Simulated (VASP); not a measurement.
# ZnBr2 (R3m) in VASP: further runs

The runs below take ZnBr2 through single point, with PBE.

All numbers are computed with VASP 6.6.1; they aren't measurements. Logs are shortened: lines on timing, memory, paths and dates and some standing lists are left out, and cuts for length are marked.

## (1) The cell of the first run

Symmetry: R3m, No. 160, trigonal system. Conventional cell: a = 3.628 Å, b = 3.628 Å, c = 19.642 Å, α = 90.00°, β = 90.00°, γ = 120.00°. Zn (site symmetry 3m) has 6 Br at 2.66 Å and 6 Zn at 3.63 Å within 3.7 Å. Br (site symmetry 3m) has 3 Zn at 2.66 Å and 7 Br at 3.26 to 3.63 Å within 3.7 Å. Br (site symmetry 3m) has 3 Zn at 2.66 Å and 7 Br at 3.26 to 3.63 Å within 3.7 Å.

## (2) Single point, PBE

Input file INCAR:

```
  ALGO = Normal
  EDIFF = 1E-6
  ENCUT = 500
  GGA = PE
  GGA_COMPAT = F
  ISIF = 2
  ISMEAR = 0
  LASPH = T
  LCHARG = T
  LELF = T
  LREAL = F
  LVHAR = T
  LWAVE = F
  NBANDS = 20
  NELM = 120
  PREC = Accurate
  SIGMA = 0.01
```

Input file KPOINTS:

```
k-points
0
Gamma
  4 4 4
```

Input file POSCAR:

```
ZnBr2
1.0
    1.8140475643      1.0473408496      6.5474462421
   -1.8140475643      1.0473408496      6.5474462421
    0.0000000000     -2.0946816991      6.5474462421
Zn Br
1 2
Direct
    0.0000027668      0.0000027668      0.0000027668
    0.4164380186      0.4164380186      0.4164380186
    0.2502258812      0.2502258812      0.2502258812
```

Potentials or basis: VASP PAW PBE potentials, release 64 (Zn, Br).

Launch:

```
$ cat potpaw_PBE.64/Zn/POTCAR potpaw_PBE.64/Br/POTCAR > POTCAR
$ mpirun -np 1 vasp_std > vasp.out
```

OUTCAR:

```text
EDIFF = 1E-6
   ENCUT = 500
   GGA = PE
   ISIF = 2
   ISMEAR = 0
   LASPH = T
   LREAL = F
   NELM = 120
   PREC = Accurate

 ion  position               nearest neighbor table
   1  0.000  0.000  0.000-   2 2.66   2 2.66   2 2.66   3 2.66   3 2.66   3 2.66
   2  0.416  0.416  0.416-   1 2.66   1 2.66   1 2.66
   3  0.250  0.250  0.250-   1 2.66   1 2.66   1 2.66

  LATTYP: Found a trigonal (rhomboedric) cell.
 ALAT       =     6.8743540579
 COS(alpha) =     0.8607280863

  Lattice vectors:

 A1 = (   1.8140475643,   1.0473408496,   6.5474462421)
 A2 = (  -1.8140475643,   1.0473408496,   6.5474462421)
 A3 = (   0.0000000000,  -2.0946816991,   6.5474462421)

Analysis of symmetry for initial positions (statically):
=====================================================================
 Subroutine PRICEL returns:
 Original cell was already a primitive cell.

 Routine SETGRP: Setting up the symmetry group for a
 trigonal (rhombohedral) supercell.

 Subroutine GETGRP returns: Found  6 space group operations
 (whereof  6 operations were pure point group operations)
 out of a pool of 12 trial point group operations.

The static configuration has the point symmetry C_3v.

Analysis of symmetry for dynamics (positions and initial velocities):
=====================================================================
 Subroutine PRICEL returns:
 Original cell was already a primitive cell.

 Routine SETGRP: Setting up the symmetry group for a
 trigonal (rhombohedral) supercell.

 Subroutine GETGRP returns: Found  6 space group operations
 (whereof  6 operations were pure point group operations)
 out of a pool of 12 trial point group operations.

The dynamic configuration has the point symmetry C_3v.

 Subroutine INISYM returns: Found  6 space group operations
 (whereof  6 operations are pure point group operations),
 and found     1 'primitive' translations

----------------------------------------------------------------------------------------

                                     Primitive cell

  volume of cell :      74.6380

[... 69 lines left out ...]
   PREC   = accura    normal or accurate (medium, high low for compatibility)
   ISTART =      0    job   : 0-new  1-cont  2-samecut
   ICHARG =      2    charge: 1-file 2-atom 10-const
   ISPIN  =      1    spin polarized calculation?
   LNONCOLLINEAR =      F non collinear calculations
   LSORBIT =      F    spin-orbit coupling
   LASPH  =      T    aspherical Exc in radial PAW
   ENCUT  =  500.0 eV  36.75 Ry    6.06 a.u.  12.53 12.53 12.53*2*pi/ulx,y,z
   NELM   =    120;   NELMIN=  2; NELMDL= -5     # of ELM steps
   EDIFF  = 0.1E-05   stopping-criterion for ELM
   LREAL  =      F    real-space projection
   EDIFFG = 0.1E-04   stopping-criterion for IOM
   NSW    =      0    number of steps for IOM
   IBRION =     -1    ionic relax: 0-MD 1-quasi-New 2-CG
   NFREE  =      0    steps in history (QN), initial steepest desc. (CG)
   ISIF   =      2    stress and relaxation
   ISYM   =      2    0-nonsym 1-usesym 2-fastsym
   POTIM  = 0.5000    time-step for ionic-motion
   TEBEG  =    0.0;   TEEND  =   0.0 temperature during run
   PSTRESS=    0.0 pullay stress
   NELECT =      26.0000    total number of electrons
   NUPDOWN=      -1.0000    fix difference up-down
   EMIN   =  10.00;   EMAX   =-10.00  energy-range for DOS
   EFERMI =   0.00;   METHOD = LEGACY
   ISMEAR =     0;   SIGMA  =   0.01  broadening in eV -4-tet -1-fermi 0-gaus
   EFERMI_NEDOS =   21; number of points for ismear=-14 and -15
   IALGO  =     38    algorithm
   IMIX   =      4    mixing-type and parameters
     AMIX     =   0.40;   BMIX     =  1.00
     AMIX_MAG =   1.60;   BMIX_MAG =  1.00
  volume/ion in A,a.u.               =      24.88       167.89
  Fermi-wavevector in a.u.,A,eV,Ry     =   1.151894  2.176765 18.053034  1.326861
  Thomas-Fermi vector in A             =   2.288549
   LORBIT       =      0    0 simple, 1 ext, 2 COOP (PROOUT), +10 PAW based schemes
   GGA     = PE    functional components
   LHFCALC =     F    Hartree Fock is set to
   AEXX    =    0.0000 exact exchange contribution
   IVDW    =     0    specifies the selected vdW correction
   LEPSILON=     F    determine dielectric tensor
   LRPA    =     F    only Hartree local field effects (RPA)
 non-spin polarized calculation
 Gauss-broadening in eV      SIGMA  =   0.01
  energy-cutoff  :      500.00
  volume of cell :       74.64
 maximum number of plane-waves:      1937
   NGX = 25   NGY = 25   NGZ = 25

 number of electron      25.9999997 magnetization

 Free energy of the ion-electron system (eV)
  ---------------------------------------------------
  ext. energy  EPLUGINS =         0.00000000
  ---------------------------------------------------
  free energy    TOTEN  =        -6.24733120 eV

  energy without entropy =       -6.24733120  energy(sigma->0) =       -6.24733120

 E-fermi :   1.0054     XC(G=0):  -9.0648

 val. band max:        0.8781522774   @ k =   0.5000   0.5000   0.5000
 cond. band min:       3.1710750619   @ k =   0.0000   0.0000   0.0000
 fundamental gap:      2.2929227845
 Fermi energy:         1.0053845559

 k-point     1 :       0.0000    0.0000    0.0000
  band No.  band energies     occupation
      1     -13.8354      2.00000
      2     -13.0639      2.00000
      3      -5.2275      2.00000
      4      -5.1190      2.00000
      5      -5.1190      2.00000
      6      -4.9948      2.00000
[... 288 lines left out ...]
     19      11.7037      0.00000
     20      12.4541      0.00000

------------------------ aborting loop because EDIFF is reached ----------------------------------------

  FORCE on cell =-STRESS in cart. coord.  units (eV):
  Direction    XX          YY          ZZ          XY          YZ          ZX
  --------------------------------------------------------------------------------------
  -------------------------------------------------------------------------------------
  Total        1.3584582      1.3584582      1.2424282      0.0000000      0.0000000      0.0000000
  in kB       29.1606335     29.1606335     26.6699369      0.0000000      0.0000000      0.0000000
  external PRESSURE =      28.3304013 kB  Pullay stress =       0.0000000 kB

 VOLUME and BASIS-vectors are now :
 -----------------------------------------------------------------------------
  energy-cutoff  :      500.00
  volume of cell :       74.64
      direct lattice vectors                 reciprocal lattice vectors
     1.814047564  1.047340850  6.547446242     0.275626731  0.159133167  0.050910435
    -1.814047564  1.047340850  6.547446242    -0.275626731  0.159133167  0.050910435
     0.000000000 -2.094681699  6.547446242     0.000000000 -0.318266335  0.050910435

 POSITION                                       TOTAL-FORCE (eV/Angst)
 -----------------------------------------------------------------------------------
      0.00000      0.00000      0.00005         0.000000     -0.000000     -0.000277
      0.00000      0.00000      8.17982         0.000000      0.000000      0.132339
      0.00000      0.00000      4.91502         0.000000     -0.000000     -0.132062
 -----------------------------------------------------------------------------------
    total drift:                               -0.000000     -0.000000     -0.000031

  FREE ENERGIE OF THE ION-ELECTRON SYSTEM (eV)
  ---------------------------------------------------
  free  energy   TOTEN  =        -6.2473312027 eV

  energy  without entropy=       -6.2473312027  energy(sigma->0) =       -6.24733120
```

OSZICAR:

```text
N       E                     dE             d eps       ncg     rms          rms(c)
DAV:   1     0.181997305380E+03    0.18200E+03   -0.12283E+04   520   0.134E+03
DAV:   2     0.119495805401E+02   -0.17005E+03   -0.16207E+03   568   0.287E+02
DAV:   3    -0.639982871267E+01   -0.18349E+02   -0.18225E+02   600   0.937E+01
DAV:   4    -0.674409417730E+01   -0.34427E+00   -0.34395E+00   640   0.138E+01
DAV:   5    -0.674640426020E+01   -0.23101E-02   -0.23099E-02   596   0.113E+00    0.642E+00
DAV:   6    -0.628260098864E+01    0.46380E+00   -0.83570E-01   652   0.305E+01    0.469E+00
DAV:   7    -0.624865426824E+01    0.33947E-01   -0.35735E-01   560   0.418E+00    0.187E+00
DAV:   8    -0.624733996350E+01    0.13143E-02   -0.20826E-02   612   0.157E+00    0.351E-01
DAV:   9    -0.624721742193E+01    0.12254E-03   -0.31788E-03   632   0.103E+00    0.104E-01
DAV:  10    -0.624729306442E+01   -0.75642E-04   -0.44442E-04   584   0.233E-01    0.474E-02
DAV:  11    -0.624732857666E+01   -0.35512E-04   -0.72611E-05   592   0.800E-02    0.219E-02
DAV:  12    -0.624733137710E+01   -0.28004E-05   -0.23742E-05   588   0.515E-02    0.105E-02
DAV:  13    -0.624733120272E+01    0.17438E-06   -0.13851E-06   468   0.218E-02
   1 F= -.62473312E+01 E0= -.62473312E+01  d E =-.875902E-74
```

Wall time 54 s (1 thread of Intel Xeon Platinum 8375C at 2.90GHz (Ice Lake), shared host); peak memory 0.33 GiB.

Results:

* Free energy: -6.2473 eV
* Pressure: 2.8 GPa
* Largest force: 0.132 eV/Å
* Band gap on the k mesh: 2.29 eV (least direct gap 2.39 eV)

Forces on the atoms (eV/Å):
```
Zn   0.000  0.000  0.000
Br   0.000  0.000  0.132
Br   0.000  0.000 -0.132
```

Caveat: the k points lie up to 0.51 Å⁻¹ apart.

## (3) Single point, PBE

Input file INCAR:

```
SYSTEM = ZnBr2
ALGO     = Normal         ! electronic algorithm
EDIFF    = 1E-6           ! SCF threshold, eV
ENCUT    = 500            ! plane-wave cutoff, eV
GGA      = PE             ! functional
GGA_COMPAT= .FALSE.      
ISIF     = 2              ! what is computed and relaxed
ISMEAR   = 0              ! smearing method
LASPH    = .TRUE.         ! aspherical terms in the spheres
LCHARG   = .TRUE.         ! write CHGCAR
LELF     = .TRUE.         ! ELF
LREAL    = .FALSE.        ! projectors in reciprocal space
LVHAR    = .TRUE.       
LWAVE    = .FALSE.        ! write WAVECAR
NBANDS   = 20             ! bands
NELM     = 120            ! most SCF steps
PREC     = Accurate       ! precision mode
SIGMA    = 0.01           ! smearing width, eV
```

Input file KPOINTS:

```
k-points
0
G
  4 4 4
  0 0 0
```

POSCAR is that of step 2.

Potentials or basis: VASP PAW PBE potentials, release 64 (Zn, Br).

Launch:

```
$ cat potpaw_PBE.64/Zn/POTCAR potpaw_PBE.64/Br/POTCAR > POTCAR
$ mpirun -np 1 vasp_std > vasp.out
```

Run time: 61 s. Hardware: 1 thread of Intel Xeon Platinum 8375C at 2.90GHz (Ice Lake), shared host; peak memory 0.34 GiB.

The run converged. Its results:

```yaml
Free_energy: -6.2473 eV
Pressure: 2.8 GPa
Largest_force: 0.132 eV/Å
Band_gap_on_the_k_mesh: 2.29 eV (least direct gap 2.39 eV)
```

Forces on the atoms (eV/Å):
```
Zn   0.000  0.000  0.000
Br   0.000  0.000  0.132
Br   0.000  0.000 -0.132
```

Stress tensor (GPa, compression positive):
```
2.92 0.00 0.00
0.00 2.92 0.00
0.00 0.00 2.67
```

Levels at points of the mesh, in eV from the valence-band top:
```tsv
k point	band 10	band 11	band 12	band 13	band 14	band 15	band 16	band 17
(0.00, 0.00, 0.00)	-0.42	-0.42	-0.10	-0.10	2.29	6.38	8.05	8.05
(0.50, 0.00, 0.00)	-2.96	-1.48	-0.68	-0.29	2.60	4.74	6.73	8.43
(0.50, 0.50, 0.00)	-2.79	-1.63	-0.72	-0.47	2.95	5.06	6.75	7.90
(0.50, 0.50, 0.50)	-0.50	-0.50	0.00	0.00	3.29	5.89	7.99	7.99
```

Caveat: the k points lie up to 0.51 Å⁻¹ apart.
